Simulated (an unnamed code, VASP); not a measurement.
Two plane-wave programs on B2O

```
CELL_PARAMETERS angstrom
0.00000 2.38927 2.38927
2.38927 0.00000 2.38927
2.38927 2.38927 0.00000
ATOMIC_POSITIONS crystal
B 0.25000 0.25000 0.25000
B 0.75000 0.75000 0.75000
O 0.00000 0.00000 0.00000
```

The cell comes from a database or a generator and needn't be the stable form of this composition.

Alike in both runs: functional LDA; k mesh 8 × 8 × 8; occupations gaussian, width 0.1 eV; no spin polarisation.

The unnamed code relaxed the structure, and its values are those at the end. VASP's run is a single point on that final structure, the one shown.

```csv
,VASP,unnamed code
version,VASP 6.6.1,unnamed code
potentials or method,"VASP PAW LDA potentials, release 64 (B, O)","scalar-relativistic, plane waves, PAW"
plane-wave cutoff (eV),520,420
valence electrons in the cell,12,12
```

|  | VASP | unnamed code | unnamed code less VASP |
| --- | --- | --- | --- |
| gap on the k mesh at the Fermi level (eV) | none | none | - |
| pressure (GPa) | 0.1 | 0.1 | 0.00 |

A gap of «none» marks a metal or a gap that the smearing closes.
